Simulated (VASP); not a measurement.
Calculation: PBEsol GGA, VASP's PBE PAW potentials (set 64) (plane waves; VASP).

A VASP calculation is set up with these files.

File POSCAR:
```
HgS
4.1436790
  0.5000000092  -0.8660253478   0.0000000000
  0.5000000092   0.8660253478   0.0000000000
  0.0000000000   0.0000000000   2.2744388567
Hg S
3 3
direct
  0.7101640738   1.0000000000   0.6666670000
  1.0000000000   0.7101640738   0.3333330000
  0.2898359262   0.2898359262   0.0000000000
  0.5019790076   0.0000000000   0.1666670000
  0.0000000000   0.5019790076   0.8333330000
  0.4980209924   0.4980209924   0.5000000000
```

INCAR:
```
SIGMA=0.01   ! width (eV)
GGA=PS
SYSTEM=HgS
LCHARG=F
EDIFF=1E-8   ! SCF stop (eV)
NELM=100   ! most electronic steps
LREAL=F   ! projection in real space or not
LEPSILON=T
IBRION=8
NSW=1
LASPH=T   ! aspherical one-centre terms
PREC=Accurate
ISMEAR=0
ENCUT=400
LWAVE=F
ALGO=Normal   ! blocked Davidson
LMAXMIX=6   ! l cut-off of mixed one-centre charges
```

**KPOINTS**
```
Automatic mesh
0
Gamma
7 7 3
0 0 0
```

POTCAR, in this order: Hg S (PBE.64 set). Program: vasp_std.

Output of the run:

### OUTCAR
```


 HEAD OF MICROSCOPIC STATIC DIELECTRIC TENSOR (INDEPENDENT PARTICLE, excluding Hartree and local field effects)
 ------------------------------------------------------
           9.541964     0.000000     0.000000
           0.000000     9.541962    -0.000000
           0.000000     0.000000    11.204178
 ------------------------------------------------------

 MACROSCOPIC STATIC DIELECTRIC TENSOR (including local field effects in DFT)
 ------------------------------------------------------
           8.570667     0.000000     0.000000
           0.000000     8.570666    -0.000000
           0.000000    -0.000000    10.572329
 ------------------------------------------------------

 PIEZOELECTRIC TENSOR (including local field effects)  for field in x, y, z        (e  Angst)
          XX          YY          ZZ          XY          YZ          ZX
  --------------------------------------------------------------------------------
  x     1.02554    -1.02554    -0.00000     0.00000    -0.98345     0.00000
  y     0.00000     0.00000     0.00000    -1.02554     0.00000     0.98345
  z     0.00000     0.00000     0.00000     0.00000     0.00000     0.00000

 PIEZOELECTRIC TENSOR (including local field effects)  for field in x, y, z        (C/m^2)
          XX          YY          ZZ          XY          YZ          ZX
  --------------------------------------------------------------------------------
  x     0.11725    -0.11725    -0.00000     0.00000    -0.11244     0.00000
  y     0.00000     0.00000     0.00000    -0.11725     0.00000     0.11243
  z     0.00000     0.00000     0.00000     0.00000     0.00000     0.00000

 BORN EFFECTIVE CHARGES (including local field effects) (in |e|, cummulative output)
 ---------------------------------------------------------------------------------
 ion    1
    1     2.22057     0.37115    -0.11169
    2     0.37115     1.79201    -0.06448
    3     0.39164     0.22611     2.33536
 ion    2
    1     2.22057    -0.37115     0.11169
    2    -0.37115     1.79201    -0.06448
    3    -0.39164     0.22611     2.33536
 ion    3
    1     1.57773     0.00000     0.00000
    2     0.00000     2.43485     0.12896
    3     0.00000    -0.45223     2.33536
 ion    4
    1    -2.18679    -0.31264    -0.18170
    2    -0.31264    -1.82579    -0.10490
    3    -0.22099    -0.12759    -2.33536
 ion    5
    1    -2.18679     0.31264     0.18170
    2     0.31264    -1.82579    -0.10490
    3     0.22099    -0.12759    -2.33536
 ion    6
    1    -1.64529     0.00000     0.00000
    2     0.00000    -2.36729     0.20981
    3     0.00000     0.25518    -2.33536

   1 f  =    9.794096 THz    61.538117 2PiTHz  326.695862 cm-1    40.505106 meV

   2 f  =    9.738157 THz    61.186644 2PiTHz  324.829946 cm-1    40.273762 meV

   3 f  =    9.738157 THz    61.186642 2PiTHz  324.829939 cm-1    40.273761 meV

   4 f  =    8.085628 THz    50.803497 2PiTHz  269.707507 cm-1    33.439454 meV

   5 f  =    8.085627 THz    50.803496 2PiTHz  269.707501 cm-1    33.439453 meV

   6 f  =    7.354490 THz    46.209621 2PiTHz  245.319364 cm-1    30.415711 meV

   7 f  =    3.151025 THz    19.798476 2PiTHz  105.106893 cm-1    13.031588 meV

   8 f  =    3.151025 THz    19.798476 2PiTHz  105.106891 cm-1    13.031588 meV

   9 f  =    3.108638 THz    19.532149 2PiTHz  103.693006 cm-1    12.856288 meV

  10 f  =    2.457557 THz    15.441283 2PiTHz   81.975263 cm-1    10.163633 meV

  11 f  =    2.457557 THz    15.441283 2PiTHz   81.975262 cm-1    10.163633 meV

  12 f  =    1.243510 THz     7.813203 2PiTHz   41.479025 cm-1     5.142741 meV

  13 f  =    1.243510 THz     7.813203 2PiTHz   41.479025 cm-1     5.142741 meV

  14 f  =    1.237886 THz     7.777869 2PiTHz   41.291444 cm-1     5.119484 meV

  15 f  =    0.916600 THz     5.759167 2PiTHz   30.574480 cm-1     3.790751 meV

  16 f/i=    0.002767 THz     0.017385 2PiTHz    0.092296 cm-1     0.011443 meV

  17 f/i=    0.002767 THz     0.017385 2PiTHz    0.092296 cm-1     0.011443 meV

  18 f/i=    0.004739 THz     0.029779 2PiTHz    0.158090 cm-1     0.019601 meV

 MACROSCOPIC STATIC DIELECTRIC TENSOR IONIC CONTRIBUTION
 ------------------------------------------------------
          10.765599    -0.000000    -0.000000
          -0.000000    10.765597     0.000000
          -0.000000     0.000000    19.564267
 ------------------------------------------------------

 ELASTIC MODULI CONTR FROM IONIC RELAXATION (kBar)
 Direction    XX          YY          ZZ          XY          YZ          ZX
 --------------------------------------------------------------------------------
 XX        -499.2084   -272.7771   -482.6131      0.0000   -124.5191      0.0000
 YY        -272.7771   -499.2083   -482.6130     -0.0000    124.5190     -0.0000
 ZZ        -482.6131   -482.6130   -611.8157     -0.0000      0.0000     -0.0000
 XY           0.0000      0.0000     -0.0000   -114.0990     -0.0000   -135.5692
 YZ        -124.5191    124.5190      0.0000     -0.0000   -257.1369      0.0000
 ZX          -0.0000     -0.0000     -0.0000   -135.5692      0.0000   -259.6793
 --------------------------------------------------------------------------------
...
```
(Selected blocks of OUTCAR.)

**OUTCAR**
```
 val. band max:        2.2915948647   @ k =   0.0000   0.0000   0.3333

 cond. band min:       3.5161901483   @ k =   0.0000   0.0000   0.0000


 Fermi energy:         2.3801304657

 k-point     1 :       0.0000    0.0000    0.0000
  band No.  band energies     occupation
      1     -11.0092      2.00000
      2     -10.0432      2.00000
      3     -10.0431      2.00000
      4      -4.9365      2.00000
      5      -4.9365      2.00000
      6      -4.5276      2.00000
      7      -4.4732      2.00000
      8      -4.4732      2.00000
      9      -4.1626      2.00000
     10      -4.0256      2.00000
     11      -3.9520      2.00000
     12      -3.9519      2.00000
     13      -3.7214      2.00000
     14      -3.7214      2.00000
     15      -3.6019      2.00000
     16      -3.6019      2.00000
     17      -3.5529      2.00000
     18      -3.5412      2.00000
     19      -1.8776      2.00000
     20      -1.8776      2.00000
     21       0.4897      2.00000
     22       0.8491      2.00000
     23       0.8491      2.00000
     24       0.8642      2.00000
     25       1.9448      2.00000
     26       2.2648      2.00000
     27       2.2648      2.00000
     28       3.5162      0.00000
     29       5.4378      0.00000
     30       5.4379      0.00000
     31       7.1278      0.00000
     32       7.1279      0.00000

 k-point     2 :       0.1429    0.0000    0.0000
  band No.  band energies     occupation
      1     -10.9060      2.00000
      2     -10.0309      2.00000
      3     -10.0008      2.00000
      4      -4.9846      2.00000
      5      -4.9567      2.00000
      6      -4.5013      2.00000
      7      -4.4100      2.00000
      8      -4.3223      2.00000
      9      -4.1473      2.00000
     10      -4.0134      2.00000
     11      -3.9364      2.00000
     12      -3.9264      2.00000
     13      -3.7391      2.00000
     14      -3.7165      2.00000
     15      -3.6464      2.00000
     16      -3.5857      2.00000
...
```

The dielectric response may not be converged in the k-mesh; for small gaps it tends to come out too large. Tensors are in the Cartesian frame of the cell as typed. Without a dispersion term in the relaxation, distances and binding between the weakly bound layers, chains or molecules are unreliable, and so is what depends on them. Unless said otherwise, spin-orbit coupling is left out, though it shifts the bands of the heavy elements here.

The compound is HgS in the cinnabar structure. It was relaxed first.
